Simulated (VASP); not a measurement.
Input:

```
CELL_PARAMETERS angstrom
      0.00000     2.72382     2.72382
      2.72382     0.00000     2.72382
      2.72382     2.72382     0.00000
ATOMIC_POSITIONS crystal
  Mg 0.00000 0.00000 0.00000
  Se 0.50000 0.50000 0.50000
```

All values below come from PBEsol GGA, VASP's PBE PAW potentials (set 64) (plane waves; VASP). Settings: 480 eV cut-off, 8×8×8 Γ-centred mesh, Gaussian smearing of 0.050 eV, potentials Mg Se.

Stress in GPa, positive for a compressed cell; the cube axes lie along x, y and z, and the ions stay on their sites.

```tsv
strain	σxx	σyy	σzz
none	0.02	0.02	0.02
εxx = -1.5 %, εzz = -1.5 %	2.70	1.08	2.70
εzz = -0.5 %	0.19	0.19	0.68
εxx = +1.5 %, εyy = +1.5 %, εzz = +1.5 %	-2.65	-2.65	-2.65
εxx = +1.5 %, εzz = +1.5 %	-2.19	-0.98	-2.19
```

Question: Fit C11 and C12 to these rows, and predict the stress for εxx = -4.0 %, εyy = -4.0 %.

Answer: Least squares on Δσ_i = −C11 ε_i − C12 (ε_j + ε_k) over all components shown gives C11 = 125 GPa and C12 = 31 GPa, and so σxx, σyy, σzz = 6.27, 6.27, 2.49 GPa. The run gave 8.45, 8.45, 2.98 GPa; the difference holds the non-linear terms and numerical noise.

Left out are shears, moved atoms, failed runs and, from the fit, strains over 2.5 %.

The compound is MgSe in the rock salt structure.
